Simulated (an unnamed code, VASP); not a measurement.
# AlBiH2: VASP beside the unnamed code

INCAR

```
PREC = Accurate
ENCUT = 520
EDIFF = 1E-7
ISMEAR = 0
SIGMA = 0.05
LREAL = False
LASPH = True
NELM = 100
ALGO = Normal
ISIF = 2
LWAVE = False
LCHARG = True
LDIPOL = True
IDIPOL = 3
DIPOL = 0.5 0.5 0.383
GGA = PE
IVDW = 12
LELF = True
LVHAR = True
LVACPOTAV = True
NBANDS = 30
```

The input KPOINTS:

```
Automatic mesh
0
Gamma
  6 6 1
```

The input POSCAR:

```
AlBiH2
1.0
    4.5707521022      0.0000000000      0.0000000000
   -2.2853760511      3.9583874349      0.0000000000
    0.0000000000      0.0000000000     25.8921327626
Al Bi H
2 2 4
Direct
    0.3333333333      0.6666666667      0.2742645723
    0.0000000000      1.0000000000      0.5270852434
    0.6666666667      0.3333333333      0.2428310938
    0.3333333333      0.6666666667      0.4956517649
    0.3333333333      0.6666666667      0.3358574769
    0.6666666667      0.3333333333      0.1737979656
    0.0000000000      1.0000000000      0.5886781480
    0.3333333333      0.6666666667      0.4266186367
```

Input for the unnamed code:

```yaml
crystal:
  lattice:
    - [4.5707521022, 0.0, 0.0]
    - [-2.2853760511, 3.9583874349, 0.0]
    - [0.0, 0.0, 25.8921327626]
  atoms:
    - { symbol: Al, position: [0.3333333333, 0.6666666667, 0.2742645723] }
    - { symbol: Bi, position: [0.6666666667, 0.3333333333, 0.2428310938] }
    - { symbol: H, position: [0.3333333333, 0.6666666667, 0.3358574769] }
    - { symbol: H, position: [0.6666666667, 0.3333333333, 0.1737979656] }
    - { symbol: Al, position: [0.0, 1.0, 0.5270852434] }
    - { symbol: Bi, position: [0.3333333333, 0.6666666667, 0.4956517649] }
    - { symbol: H, position: [0.0, 1.0, 0.588678148] }
    - { symbol: H, position: [0.3333333333, 0.6666666667, 0.4266186367] }
basis:
  ecutwfc: 420
kpoints:
  mp_grid: { grid: [6, 6, 1] }
hamiltonian:
  xc: pbe
  dispersion: d3bj
scf:
  occupations: { method: gaussian, width: 0.05 }
output:
  forces: true
  eigenvalues: true
efield:
  axis: 3
  dipole_correction: true
  ramp_width: 0.04
```

Alike in both runs: task single point; functional PBE; dispersion D3(BJ); k mesh 6 × 6 × 1; occupations gaussian, width 0.05 eV; no spin polarisation.

|  | VASP | unnamed code |
| --- | --- | --- |
| version | VASP 6.6.1 | unnamed code |
| potentials or method | VASP PAW PBE potentials, release 64 (Al, Bi_d, H) | scalar-relativistic, plane waves, PAW |
| plane-wave cutoff (eV) | 520 | 420 |
| valence electrons in the cell | 40 | 40 |

The unnamed code gave:

```
gap on the k mesh at the Fermi level (eV) : 0.29
least direct gap on the mesh (eV)         : 0.29
rms of the force components (eV/Å)        : 0.010
```

Question: Estimate VASP's values.

Answer: gap on the k mesh at the Fermi level (eV): 0.28; least direct gap on the mesh (eV): 0.28; rms of the force components (eV/Å): 0.009.

With one functional, cell and mesh, what is left measures potentials, basis and numerics.

Caveats: spin-orbit coupling is left out, which as a rule narrows the gap of such compounds by several tenths of an eV.

Cost of the runs:

|  | VASP | unnamed code |
| --- | --- | --- |
| wall time | not given | 3.4 s |
| run on | 1 core | 1 thread |
| processor | AMD EPYC 9R45 (Zen 5) | AMD EPYC 9R45 (Zen 5) |
| launch command | `mpirun -np 1 vasp_std > vasp.out` | `dft run input.yaml --threads 1 --pin off --max-ram 3072MiB --backend cpu --events-out ev --progress --plain --runs-dir out` |

Each time is that of a single run on a shared host, so it is rough. A time includes anything else that the run computed. The unnamed code was a development build.
